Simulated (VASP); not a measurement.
Level of theory: PBE GGA, VASP's PBE PAW potentials (set 64) (plane waves; VASP).

Input for VASP

**POSCAR**
```
ZnSe
1.0
  0.0000000000   2.8712846327   2.8712846327
  2.8712846327   0.0000000000   2.8712846327
  2.8712846327   2.8712846327   0.0000000000
Zn Se
1 1
Cartesian
  5.7425692654   2.8712846327   2.8712846327
  1.4356423164   1.4356423164   1.4356423164
```

### KPOINTS
```
Automatic
0
G
7 7 7
```

### INCAR
```
LMAXMIX=4
ISIF=3
SIGMA=0.05   # width (eV)
LASPH=T   # aspherical one-centre terms
IBRION=2
ENCUT=520   # plane-wave cut-off (eV)
LREAL=F   # projection in real space or not
PREC=Accurate
NSW=60
LCHARG=F
ALGO=Normal
LWAVE=F
SYSTEM=ZnSe
EDIFF=1E-6
NELM=100   # most electronic steps
EDIFFG=-0.01   # ionic stop
GGA=PE
ISMEAR=0   # Gaussian
```

POTCAR, in this order: Zn Se (PBE.64 set). Program: vasp_std.

Output of the run:

### OUTCAR
```
 ion  position               nearest neighbor table
   1  0.000  0.000  0.000-   2 2.49   2 2.49   2 2.49   2 2.49
   2  0.250  0.250  0.250-   1 2.49   1 2.49   1 2.49   1 2.49
  LATTYP: Found a face centered cubic cell.
 ALAT       =     5.7425692654
 Subroutine PRICEL returns:
 Original cell was already a primitive cell.
 Subroutine GETGRP returns: Found 24 space group operations
The static configuration has the point symmetry T_d .
The dynamic configuration has the point symmetry T_d .
 Subroutine INISYM returns: Found 24 space group operations
 Subroutine IBZKPT returns following result:
 Found     20 irreducible k-points:

 Following reciprocal coordinates:
            Coordinates               Weight
  0.000000  0.000000  0.000000      1.000000
  0.142857  0.000000  0.000000      8.000000
  0.285714  0.000000  0.000000      8.000000
  0.428571  0.000000  0.000000      8.000000
  0.142857  0.142857  0.000000      6.000000
  0.285714  0.142857  0.000000     24.000000
  0.428571  0.142857  0.000000     24.000000
 -0.428571  0.142857  0.000000     24.000000
 -0.285714  0.142857  0.000000     24.000000
 -0.142857  0.142857  0.000000     12.000000
  0.285714  0.285714  0.000000      6.000000
  0.428571  0.285714  0.000000     24.000000
 -0.428571  0.285714  0.000000     24.000000
 -0.285714  0.285714  0.000000     12.000000
  0.428571  0.428571  0.000000      6.000000
 -0.428571  0.428571  0.000000     12.000000
  0.428571  0.285714  0.142857     24.000000
 -0.428571  0.285714  0.142857     48.000000
 -0.428571  0.428571  0.142857     24.000000
 -0.285714  0.428571  0.142857     24.000000
   k-points           NKPTS =     20   k-points in BZ     NKDIM =     20   number of bands    NBANDS=     13
   number of dos      NEDOS =    301   number of ions     NIONS =      2
   total plane-waves  NPLWV =  27000
   dimension x,y,z NGX =    30 NGY =   30 NGZ =   30
   dimension x,y,z NGXF=    60 NGYF=   60 NGZF=   60
   ions per type =               1   1
   PREC   = accura    normal or accurate (medium, high low for compatibility)
   ISTART =      0    job   : 0-new  1-cont  2-samecut
   ICHARG =      2    charge: 1-file 2-atom 10-const
   ISPIN  =      1    spin polarized calculation?
   LNONCOLLINEAR =      F non collinear calculations
   LSORBIT =      F    spin-orbit coupling
   INIWAV =      1    electr: 0-lowe 1-rand  2-diag
   ENCUT  =  520.0 eV  38.22 Ry    6.18 a.u.   7.55  7.55  7.55*2*pi/ulx,y,z
   NELM   =    100;   NELMIN=  2; NELMDL= -5     # of ELM steps
   EDIFF  = 0.1E-05   stopping-criterion for ELM
   LREAL  =      F    real-space projection
   NLSPLINE    = F    spline interpolate recip. space projectors
   LMAXMIX     =    4 max onsite mixed and CHGCAR
   VOSKOWN=      0    Vosko Wilk Nusair interpolation
   EDIFFG = -.1E-01   stopping-criterion for IOM
   NSW    =     60    number of steps for IOM
   NBLOCK =      1;   KBLOCK =     60    inner block; outer block
   IBRION =      2    ionic relax: 0-MD 1-quasi-New 2-CG
   NFREE  =      1    steps in history (QN), initial steepest desc. (CG)
   ISIF   =      3    stress and relaxation
   ISYM   =      2    0-nonsym 1-usesym 2-fastsym
   TEIN   =    0.0    initial temperature
   TEBEG  =    0.0;   TEEND  =   0.0 temperature during run
   SMASS  =  -3.00    Nose mass-parameter (am)
   PSTRESS=    0.0 pullay stress
   NELECT =      18.0000    total number of electrons
   EFERMI =   0.00;   METHOD = LEGACY
   ISMEAR =     0;   SIGMA  =   0.05  broadening in eV -4-tet -1-fermi 0-gaus
   IALGO  =     38    algorithm
   LDIAG  =      T    sub-space diagonalisation (order eigenvalues)
   IMIX   =      4    mixing-type and parameters
     AMIX     =   0.40;   BMIX     =  1.00
     AMIX_MAG =   1.60;   BMIX_MAG =  1.00
...
```

File OSZICAR:
```
       N       E                     dE             d eps       ncg     rms          rms(c)
DAV:   1     0.848423368676E+02    0.84842E+02   -0.88741E+03   520   0.155E+03
DAV:   2    -0.730145456049E+00   -0.85572E+02   -0.82018E+02   575   0.267E+02
DAV:   3    -0.626578061200E+01   -0.55356E+01   -0.55092E+01   610   0.668E+01
DAV:   4    -0.632155131526E+01   -0.55771E-01   -0.55757E-01   570   0.748E+00
DAV:   5    -0.632187764665E+01   -0.32633E-03   -0.32633E-03   620   0.525E-01    0.461E+00
DAV:   6    -0.604730618625E+01    0.27457E+00   -0.69534E-01   747   0.284E+01    0.351E+00
DAV:   7    -0.603070999649E+01    0.16596E-01   -0.18654E-01   560   0.434E+00    0.148E+00
DAV:   8    -0.603090294563E+01   -0.19295E-03   -0.41997E-03   610   0.643E-01    0.453E-01
DAV:   9    -0.603118573368E+01   -0.28279E-03   -0.10567E-03   560   0.289E-01    0.692E-02
DAV:  10    -0.603127319790E+01   -0.87464E-04   -0.12873E-04   608   0.115E-01    0.164E-02
DAV:  11    -0.603128939293E+01   -0.16195E-04   -0.29535E-05   558   0.589E-02    0.562E-03
DAV:  12    -0.603129076579E+01   -0.13729E-05   -0.36529E-06   620   0.213E-02    0.405E-03
DAV:  13    -0.603129082611E+01   -0.60325E-07   -0.69910E-07   395   0.941E-03
   1 F= -.60312908E+01 E0= -.60312908E+01  d E =-.603129E+01
       N       E                     dE             d eps       ncg     rms          rms(c)
DAV:   1    -0.603172984921E+01   -0.43908E-03   -0.56635E-03   620   0.158E+00    0.146E-01
DAV:   2    -0.603136434519E+01    0.36550E-03   -0.13448E-03   615   0.101E+00    0.531E-02
DAV:   3    -0.603132119227E+01    0.43153E-04   -0.46456E-05   565   0.622E-02    0.253E-02
DAV:   4    -0.603131123494E+01    0.99573E-05   -0.66340E-06   590   0.304E-02    0.988E-03
DAV:   5    -0.603130998396E+01    0.12510E-05   -0.11399E-06   300   0.245E-02    0.904E-04
DAV:   6    -0.603131004769E+01   -0.63732E-07   -0.91114E-07   270   0.154E-02
   2 F= -.60313100E+01 E0= -.60313100E+01  d E =-.192216E-04
```

File OUTCAR:
```
------------------------ aborting loop because EDIFF is reached ----------------------------------------
  FORCE on cell =-STRESS in cart. coord.  units (eV):
  Direction    XX          YY          ZZ          XY          YZ          ZX
  --------------------------------------------------------------------------------------
  Total       -0.0057731     -0.0057731     -0.0057731      0.0000000     -0.0000000      0.0000000
  in kB       -0.1956647     -0.1956647     -0.1956647      0.0000000     -0.0000000      0.0000000
  external PRESSURE =      -0.1956647 kB  Pullay stress =       0.0000000 kB
  volume of cell :       47.27
      direct lattice vectors                 reciprocal lattice vectors
     0.000000000  2.869849240  2.869849240    -0.174225180  0.174225180  0.174225180
     2.869849240  0.000000000  2.869849240     0.174225180 -0.174225180  0.174225180
     2.869849240  2.869849240 -0.000000000     0.174225180  0.174225180 -0.174225180
  FREE ENERGIE OF THE ION-ELECTRON SYSTEM (eV)
  ---------------------------------------------------
  free  energy   TOTEN  =        -6.0313100477 eV

  energy  without entropy=       -6.0313100477  energy(sigma->0) =       -6.03131005

 reached required accuracy - stopping structural energy minimisation
```
(Selected blocks of OUTCAR.)

CONTCAR:
```
ZnSe
   1.00000000000000
     0.0000000000000000    2.8698492404158635    2.8698492404158635
     2.8698492404158635    0.0000000000000000    2.8698492404158635
     2.8698492404158635    2.8698492404158635   -0.0000000000000000
  Zn              Se
     1     1
Direct
     1.0000000000000000    0.0000000000000000    1.0000000000000000
     0.2500000000000000    0.2500000000000000    0.2500000000000000
```

The compound is ZnSe in the zinc blende structure. This run relaxes it. Symmetry was kept, so distortions that lower it aren't found. The start is the result of an earlier pass.
